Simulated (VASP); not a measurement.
# InF (Pm-3m) in VASP: further runs

The runs below take InF through single point, with LDA.

Program: VASP 6.6.1. These are calculated values, not measurements. Logs are shortened: lines on timing, memory, paths and dates and some standing lists are left out, and cuts for length are marked.

**1. The crystal as given**

Symmetry: Pm-3m, No. 221, cubic system. The conventional cell has a = 2.997 Å, b = 2.997 Å, c = 2.997 Å, α = 90.00°, β = 90.00°, γ = 90.00°. In (site symmetry m-3m) has 8 F at 2.60 Å as nearest neighbours. F (site symmetry m-3m) has 8 In at 2.60 Å as nearest neighbours.

The cell comes from a database or a generator and needn't be the stable form of this composition.

**2. Single point, LDA**

Input file INCAR:

```
PREC     = Accurate       # precision mode
ENCUT    = 520            # plane-wave cutoff, eV
EDIFF    = 1E-6           # SCF threshold, eV
ISMEAR   = 0              # smearing method
SIGMA    = 0.05           # smearing width, eV
LREAL    = F              # projectors in reciprocal space
LASPH    = T              # aspherical terms in the spheres
NELM     = 80             # most SCF steps
ALGO     = Normal         # electronic algorithm
ISIF     = 2              # what is computed and relaxed
LWAVE    = F              # write WAVECAR
LCHARG   = F              # write CHGCAR
NBANDS   = 17             # bands
```

Input file KPOINTS:

```
regular mesh
0
Gamma
  6 6 6
```

Input file POSCAR:

```
InF
1.0
    2.9967115806      0.0000000000      0.0000000000
    0.0000000000      2.9967115806      0.0000000000
    0.0000000000      0.0000000000      2.9967115806
In F
1 1
Direct
    0.0000000000      0.0000000000      0.0000000000
    0.5000000000      0.5000000000      0.5000000000
```

Potentials or basis: VASP PAW LDA potentials, release 64 (In_d, F).

Command:

```sh
$ cat potpaw_LDA.64/In_d/POTCAR potpaw_LDA.64/F/POTCAR > POTCAR
$ mpirun -np 1 vasp_std > vasp.out
```

OUTCAR:

```text
PREC = Accurate
   ENCUT = 520
   EDIFF = 1E-6
   ISMEAR = 0
   LREAL = F
   LASPH = T
   NELM = 80
   ISIF = 2

 ion  position               nearest neighbor table
   1  0.000  0.000  0.000-   2 2.60   2 2.60   2 2.60   2 2.60   2 2.60   2 2.60   2 2.60   2 2.60

   2  0.500  0.500  0.500-   1 2.60   1 2.60   1 2.60   1 2.60   1 2.60   1 2.60   1 2.60   1 2.60

  LATTYP: Found a simple cubic cell.
 ALAT       =     2.9967115806

  Lattice vectors:

 A1 = (   2.9967115806,   0.0000000000,   0.0000000000)
 A2 = (   0.0000000000,   2.9967115806,   0.0000000000)
 A3 = (   0.0000000000,   0.0000000000,   2.9967115806)

Analysis of symmetry for initial positions (statically):
=====================================================================
 Subroutine PRICEL returns:
 Original cell was already a primitive cell.

 Routine SETGRP: Setting up the symmetry group for a
 simple cubic supercell.

 Subroutine GETGRP returns: Found 48 space group operations
 (whereof 48 operations were pure point group operations)
 out of a pool of 48 trial point group operations.

The static configuration has the point symmetry O_h .

Analysis of symmetry for dynamics (positions and initial velocities):
=====================================================================
 Subroutine PRICEL returns:
 Original cell was already a primitive cell.

 Routine SETGRP: Setting up the symmetry group for a
 simple cubic supercell.

 Subroutine GETGRP returns: Found 48 space group operations
 (whereof 48 operations were pure point group operations)
 out of a pool of 48 trial point group operations.

The dynamic configuration has the point symmetry O_h .

 Subroutine INISYM returns: Found 48 space group operations
 (whereof 48 operations are pure point group operations),
 and found     1 'primitive' translations

----------------------------------------------------------------------------------------

                                     Primitive cell

  volume of cell :      26.9113

  direct lattice vectors                    reciprocal lattice vectors
     2.996711581  0.000000000  0.000000000     0.333699114  0.000000000  0.000000000
     0.000000000  2.996711581  0.000000000     0.000000000  0.333699114  0.000000000
     0.000000000  0.000000000  2.996711581     0.000000000  0.000000000  0.333699114

  length of vectors
     2.996711581  2.996711581  2.996711581     0.333699114  0.333699114  0.333699114

  position of ions in fractional coordinates (direct lattice)
     0.000000000  0.000000000  0.000000000
     0.500000000  0.500000000  0.500000000

  ion indices of the primitive-cell ions
   primitive index   ion index
                 1           1
                 2           2

----------------------------------------------------------------------------------------

 KPOINTS: regular mesh

Automatic generation of k-mesh.
 Grid dimensions read from file:
 generate k-points for:    6    6    6

 Generating k-lattice:

  Cartesian coordinates                     Fractional coordinates (reciprocal lattice)
     0.055616519  0.000000000  0.000000000     0.166666667  0.000000000  0.000000000
     0.000000000  0.055616519  0.000000000     0.000000000  0.166666667  0.000000000
     0.000000000  0.000000000  0.055616519     0.000000000  0.000000000  0.166666667

  Length of vectors
     0.055616519  0.055616519  0.055616519

  Shift w.r.t. Gamma in fractional coordinates (k-lattice)
     0.000000000  0.000000000  0.000000000

 Subroutine IBZKPT returns following result:
 ===========================================

 Found     20 irreducible k-points:

 Following reciprocal coordinates:
            Coordinates               Weight
  0.000000  0.000000  0.000000      1.000000
  0.166667  0.000000  0.000000      6.000000
  0.333333  0.000000  0.000000      6.000000
  0.500000  0.000000  0.000000      3.000000
  0.166667  0.166667  0.000000     12.000000
  0.333333  0.166667  0.000000     24.000000
[... 12 lines left out ...]
  0.500000  0.500000  0.333333      6.000000
  0.500000  0.500000  0.500000      1.000000
   k-points           NKPTS =     20   k-points in BZ     NKDIM =     20   number of bands    NBANDS=     17
   number of dos      NEDOS =    301   number of ions     NIONS =      2
   total plane-waves  NPLWV =  13824
   dimension x,y,z NGX =    24 NGY =   24 NGZ =   24
   dimension x,y,z NGXF=    48 NGYF=   48 NGZF=   48
   ions per type =               1   1
   NGX,Y,Z   is equivalent  to a cutoff of  13.31, 13.31, 13.31 a.u.
   NGXF,Y,Z  is equivalent  to a cutoff of  26.63, 26.63, 26.63 a.u.
 SYSTEM =  unknown system
   PREC   = accura    normal or accurate (medium, high low for compatibility)
   ISTART =      0    job   : 0-new  1-cont  2-samecut
   ICHARG =      2    charge: 1-file 2-atom 10-const
   ISPIN  =      1    spin polarized calculation?
   LNONCOLLINEAR =      F non collinear calculations
   LSORBIT =      F    spin-orbit coupling
[... 26 lines left out ...]
  Thomas-Fermi vector in A             =   2.596613
   LORBIT       =      0    0 simple, 1 ext, 2 COOP (PROOUT), +10 PAW based schemes
   GGA     = CA    functional components
   LHFCALC =     F    Hartree Fock is set to
   AEXX    =    0.0000 exact exchange contribution
   IVDW    =     0    specifies the selected vdW correction
   LEPSILON=     F    determine dielectric tensor
   LRPA    =     F    only Hartree local field effects (RPA)
 non-spin polarized calculation
 Gauss-broadening in eV      SIGMA  =   0.05
  energy-cutoff  :      520.00
  volume of cell :       26.91
 maximum number of plane-waves:       739
 NGX is ok and might be reduce to    24
   NGX = 11   NGY = 11   NGZ = 11

 number of electron      20.0000019 magnetization

 Free energy of the ion-electron system (eV)
  ---------------------------------------------------
  ext. energy  EPLUGINS =         0.00000000
  ---------------------------------------------------
  free energy    TOTEN  =        -8.04962969 eV

  energy without entropy =       -8.04891552  energy(sigma->0) =       -8.04927261

 E-fermi :   8.5457     XC(G=0): -12.0991

 val. band max:        8.5305130262   @ k =   0.5000   0.5000   0.3333
 cond. band min:       9.0047337509   @ k =   0.5000   0.1667   0.0000
 fundamental gap:      0.4742207248
 Fermi energy:         8.5457415359

 k-point     1 :       0.0000    0.0000    0.0000
  band No.  band energies     occupation
      1     -15.3692      2.00000
      2      -6.1983      2.00000
      3      -6.1983      2.00000
      4      -5.3287      2.00000
      5      -5.3287      2.00000
      6      -5.3287      2.00000
[... 9 lines left out ...]
     16      29.8379      0.00000
     17      29.8404      0.00000

 k-point     2 :       0.1667    0.0000    0.0000
  band No.  band energies     occupation
      1     -15.2963      2.00000
      2      -6.1828      2.00000
      3      -6.0611      2.00000
      4      -5.4059      2.00000
      5      -5.4059      2.00000
      6      -5.3228      2.00000
[... 9 lines left out ...]
     16      27.2218      0.00000
     17      28.8328      0.00000

 k-point     3 :       0.3333    0.0000    0.0000
  band No.  band energies     occupation
      1     -15.1455      2.00000
      2      -6.1514      2.00000
      3      -5.8113      2.00000
      4      -5.5551      2.00000
      5      -5.5551      2.00000
      6      -5.3109      2.00000
[... 9 lines left out ...]
     16      25.1674      0.00000
     17      28.1114      0.00000

 k-point     4 :       0.5000    0.0000    0.0000
  band No.  band energies     occupation
      1     -15.0672      2.00000
      2      -6.1356      2.00000
      3      -5.7047      2.00000
      4      -5.6273      2.00000
      5      -5.6273      2.00000
      6      -5.3050      2.00000
[... 9 lines left out ...]
     16      27.4272      0.00000
     17      28.0907      0.00000
[... 263 lines left out ...]
      1     -14.8067      2.00000
      2      -5.9313      2.00000
      3      -5.8217      2.00000
      4      -5.7781      2.00000
      5      -5.3801      2.00000
      6      -5.1987      2.00000
[... 9 lines left out ...]
     16      22.3725      0.00000
     17      29.8242      0.00000

 k-point    19 :       0.5000    0.5000    0.3333
  band No.  band energies     occupation
      1     -14.7529      2.00000
      2      -5.9445      2.00000
      3      -5.9215      2.00000
      4      -5.9215      2.00000
      5      -5.2869      2.00000
      6      -5.0846      2.00000
[... 9 lines left out ...]
     16      21.6052      0.00000
     17      29.0396      0.00000

 k-point    20 :       0.5000    0.5000    0.5000
  band No.  band energies     occupation
      1     -14.6924      2.00000
      2      -6.0357      2.00000
      3      -6.0357      2.00000
      4      -6.0357      2.00000
      5      -5.0809      2.00000
      6      -5.0809      2.00000
[... 9 lines left out ...]
     16      21.1548      0.00000
     17      28.0145      0.00000

------------------------ aborting loop because EDIFF is reached ----------------------------------------

  FORCE on cell =-STRESS in cart. coord.  units (eV):
  Direction    XX          YY          ZZ          XY          YZ          ZX
  --------------------------------------------------------------------------------------
  -------------------------------------------------------------------------------------
  Total        3.7375343      3.7375343      3.7375343     -0.0000000     -0.0000000     -0.0000000
  in kB      222.5158367    222.5158367    222.5158367     -0.0000000     -0.0000000     -0.0000000
  external PRESSURE =     222.5158367 kB  Pullay stress =       0.0000000 kB

 VOLUME and BASIS-vectors are now :
 -----------------------------------------------------------------------------
  energy-cutoff  :      520.00
  volume of cell :       26.91
      direct lattice vectors                 reciprocal lattice vectors
     2.996711581  0.000000000  0.000000000     0.333699114  0.000000000  0.000000000
     0.000000000  2.996711581  0.000000000     0.000000000  0.333699114  0.000000000
     0.000000000  0.000000000  2.996711581     0.000000000  0.000000000  0.333699114

 POSITION                                       TOTAL-FORCE (eV/Angst)
 -----------------------------------------------------------------------------------
      0.00000      0.00000      0.00000         0.000000      0.000000      0.000000
      1.49836      1.49836      1.49836         0.000000      0.000000      0.000000
 -----------------------------------------------------------------------------------
    total drift:                                0.000000      0.000000     -0.000000

  FREE ENERGIE OF THE ION-ELECTRON SYSTEM (eV)
  ---------------------------------------------------
  free  energy   TOTEN  =        -8.0496296946 eV

  energy  without entropy=       -8.0489155172  energy(sigma->0) =       -8.04927261
```

Run time: 4.4 s. Hardware: 1 thread of AMD EPYC 9R45 (Zen 5), shared host; peak memory 0.1 GiB.

What came out:

```
Free energy            : -8.0496 eV
Pressure               : 22.3 GPa
Band gap on the k mesh : none (metal or under the smearing width)
```

Caveat: so large a pressure means that the cell lies far from this level's equilibrium, or that cutoff or potentials fall short.

**3. Single point, LDA**

This run uses another cell than the first one, of 16.82 Å³/atom, 1.250 times its volume.

Input file INCAR:

```
SYSTEM = InF
PREC     = Accurate       ! precision mode
ENCUT    = 520            ! plane-wave cutoff, eV
EDIFF    = 1E-7           ! SCF threshold, eV
ISMEAR   = 0              ! smearing method
SIGMA    = 0.05           ! smearing width, eV
LREAL    = .FALSE.        ! projectors in reciprocal space
LASPH    = .TRUE.         ! aspherical terms in the spheres
NELM     = 60             ! most SCF steps
ALGO     = Fast           ! electronic algorithm
ISIF     = 2              ! what is computed and relaxed
LWAVE    = .FALSE.        ! write WAVECAR
LCHARG   = .FALSE.        ! write CHGCAR
GGA      = CA             ! functional
NBANDS   = 17             ! bands
```

Input file KPOINTS:

```
regular mesh
0
G
  6 6 6
  0 0 0
```

Input file POSCAR:

```
InF
1.0
    3.2281096926      0.0000000000      0.0000000000
    0.0000000000      3.2281096926      0.0000000000
    0.0000000000      0.0000000000      3.2281096926
In F
1 1
Direct
    0.0000000000      0.0000000000      0.0000000000
    0.5000000000      0.5000000000      0.5000000000
```

Potentials or basis: VASP PAW LDA potentials, release 64 (In_d, F).

Command:

```sh
$ cat potpaw_LDA.64/In_d/POTCAR potpaw_LDA.64/F/POTCAR > POTCAR
$ mpirun -np 1 vasp_std > vasp.out
```

Run time: 10 s. Hardware: 1 thread of Intel Xeon Platinum 8488C (Sapphire Rapids), shared host; peak memory 0.13 GiB.

The run converged. Its results:

| Quantity | Value |
| --- | --- |
| Free energy | -8.4120 eV |
| Pressure | -0.7 GPa |
| Band gap on the k mesh | none (metal or under the smearing width) |

Levels at points of the mesh, in eV from the Fermi level:
```tsv
k point	band 6	band 7	band 8	band 9	band 10	band 11	band 12	band 13	band 14	band 15
(0.00, 0.00, 0.00)	-13.46	-5.98	-3.83	-3.83	-3.83	8.90	8.90	8.90	9.77	9.77
(0.50, 0.00, 0.00)	-13.45	-6.80	-3.50	-3.50	-0.51	0.02	9.15	9.15	12.03	13.00
(0.50, 0.50, 0.00)	-13.34	-5.22	-5.22	-3.48	-1.71	3.28	3.28	8.79	12.02	16.29
(0.50, 0.50, 0.50)	-13.33	-4.21	-4.21	-4.21	1.74	2.28	2.28	2.28	11.48	11.48
```

**4. Single point, LDA**

This run uses another cell than the first one, of 8.61 Å³/atom, 0.640 times its volume.

Input file INCAR:

```
ALGO = Fast
EDIFF = 1E-7
ENCUT = 520
ISIF = 2
ISMEAR = 0
LASPH = T
LCHARG = F
LREAL = F
LWAVE = F
NBANDS = 17
NELM = 60
PREC = Accurate
SIGMA = 0.05
```

Input file KPOINTS:

```
k-points
0
Gamma
  6 6 6
```

Input file POSCAR:

```
InF
1.0
    2.5824877541      0.0000000000      0.0000000000
    0.0000000000      2.5824877541      0.0000000000
    0.0000000000      0.0000000000      2.5824877541
In F
1 1
Direct
    0.0000000000      0.0000000000      0.0000000000
    0.5000000000      0.5000000000      0.5000000000
```

Command:

```sh
$ cat potpaw_LDA.64/In_d/POTCAR potpaw_LDA.64/F/POTCAR > POTCAR
$ mpirun -np 1 vasp_std > vasp.out
```

It took 5 s on 1 thread of Intel Xeon Platinum 8488C (Sapphire Rapids), shared host; peak memory 0.11 GiB.

Results (log left out):

```yaml
Free_energy: -2.8542 eV
Pressure: 210.3 GPa
Band_gap_on_the_k_mesh: none (metal or under the smearing width)
```

Levels at points of the mesh, in eV from the Fermi level:
```tsv
k point	band 8	band 9	band 10	band 11	band 12	band 13
(0.00, 0.00, 0.00)	-9.36	-9.36	-8.42	10.83	10.83	13.45
(0.50, 0.00, 0.00)	-7.87	-7.87	-1.47	0.41	9.61	11.67
(0.50, 0.50, 0.00)	-12.60	-8.56	-1.47	4.02	4.02	11.12
(0.50, 0.50, 0.50)	-8.65	-8.65	0.42	0.42	0.42	7.83
```

Caveat: the k mesh is coarse (spacing up to 0.41 Å⁻¹), so the values aren't converged; the pressure on the cell as given is tens of GPa.

**5. Single point, LDA**

This run uses another cell than the first one, of 14.67 Å³/atom, 1.090 times its volume.

Input file INCAR:

```
ALGO = Normal ; EDIFF = 1E-7
ENCUT = 520 ; GGA = CA
ISIF = 2 ; ISMEAR = -1
LASPH = T ; LCHARG = F
LREAL = F ; LWAVE = F
NBANDS = 17 ; NELM = 100
PREC = Accurate ; SIGMA = 0.15
```

Input file KPOINTS:

```
k-points
0
Gamma
  14 14 14
```

Input file POSCAR:

```
InF
1.0
    3.0840000000      0.0000000000      0.0000000000
    0.0000000000      3.0840000000      0.0000000000
    0.0000000000      0.0000000000      3.0840000000
In F
1 1
Direct
    0.0000000000      0.0000000000      0.0000000000
    0.5000000000      0.5000000000      0.5000000000
```

Command:

```sh
$ cat potpaw_LDA.64/In_d/POTCAR potpaw_LDA.64/F/POTCAR > POTCAR
$ mpirun -np 1 vasp_std > vasp.out
```

It took 25 s on 1 thread of Intel Xeon Platinum 8488C (Sapphire Rapids), shared host; peak memory 0.16 GiB.

Results (log left out):

```
Free energy            : -8.3142 eV
Pressure               : 10.1 GPa
Band gap on the k mesh : none (metal or under the smearing width)
```

Levels at points of the mesh, in eV from the Fermi level:
```
           k point  band 6  band 7  band 8  band 9  band 10  band 11  band 12  band 13  band 14  band 15
(0.00, 0.00, 0.00)  -13.98   -6.84   -5.00   -5.00    -5.00     9.39     9.39     9.39     9.70     9.70
(0.50, 0.00, 0.00)  -13.97   -8.19   -4.55   -4.55    -0.73    -0.64     9.47     9.47    11.56    13.51
(0.50, 0.50, 0.00)  -13.80   -6.67   -6.67   -4.58    -1.98     3.07     3.07     8.86    13.17    16.80
(0.50, 0.50, 0.50)  -13.79   -5.37   -5.37   -5.37     1.72     1.72     1.72     2.34    11.85    11.85
```

**6. Single point, LDA**

This run uses another cell than the first one, of 10.76 Å³/atom, 0.800 times its volume.

Input file INCAR:

```
  PREC = Accurate
  ENCUT = 520
  EDIFF = 1E-6
  ISMEAR = 0
  SIGMA = 0.05
  LREAL = F
  LASPH = T
  NELM = 60
  ALGO = Normal
  ISIF = 2
  LWAVE = F
  LCHARG = T
  LELF = T
  LVHAR = T
  NBANDS = 17
```

Input file KPOINTS:

```
Automatic mesh
0
Gamma
  6 6 6
```

Input file POSCAR:

```
InF
1.0
    2.7819006020      0.0000000000      0.0000000000
    0.0000000000      2.7819006020      0.0000000000
    0.0000000000      0.0000000000      2.7819006020
In F
1 1
Direct
    0.0000000000      0.0000000000      0.0000000000
    0.5000000000      0.5000000000      0.5000000000
```

Potentials or basis: VASP PAW LDA potentials, release 64 (In_d, F).

Command:

```sh
$ cat potpaw_LDA.64/In_d/POTCAR potpaw_LDA.64/F/POTCAR > POTCAR
$ mpirun -np 1 vasp_std > vasp.out
```

It took 5.2 s on 1 thread of Intel Xeon Platinum 8488C (Sapphire Rapids), shared host; peak memory 0.13 GiB.

It converged, with:

```yaml
Free_energy: -6.4843 eV
Pressure: 80.4 GPa
Band_gap_on_the_k_mesh: none (metal or under the smearing width)
```

Levels at points of the mesh, in eV from the Fermi level:
```csv
k point,band 8,band 9,band 10,band 11,band 12,band 13
"(0.00, 0.00, 0.00)",-7.07,-7.07,-7.07,10.55,10.55,11.78
"(0.50, 0.00, 0.00)",-6.18,-6.18,-1.04,-0.02,10.98,11.09
"(0.50, 0.50, 0.00)",-9.57,-6.44,-1.56,3.73,3.73,10.25
"(0.50, 0.50, 0.50)",-7.11,-7.11,1.25,1.25,1.25,5.32
```

Caveat: the k mesh is coarse (spacing up to 0.38 Å⁻¹), so the values aren't converged; the pressure on the cell as given is tens of GPa.

**7. The runs side by side**

```csv
cell,k mesh,smearing,mesh quality,gap on the mesh (eV),pressure (GPa)
"Pm-3m, 13.46 Å³/atom",6 × 6 × 6,gaussian 0.05 eV,not flagged,none,22.3
"Pm-3m, 16.82 Å³/atom",6 × 6 × 6,gaussian 0.05 eV,not flagged,none,-0.7
"Pm-3m, 8.61 Å³/atom",6 × 6 × 6,gaussian 0.05 eV,coarse,none,210.3
"Pm-3m, 14.67 Å³/atom",14 × 14 × 14,fermi-dirac 0.15 eV,not flagged,none,10.1
"Pm-3m, 10.76 Å³/atom",6 × 6 × 6,gaussian 0.05 eV,coarse,none,80.4
```

Alike in all rows: task single point; level LDA; potentials or basis VASP PAW LDA potentials, release 64 (In_d, F); no spin polarisation; cutoff (eV) 520.

Caveats: some runs use coarse meshes; the pressure on the cell as given is tens of GPa (some runs); so large a pressure means that the cell lies far from this level's equilibrium, or that cutoff or potentials fall short (some runs).

Absolute energies hang on the potentials; compare differences alone.
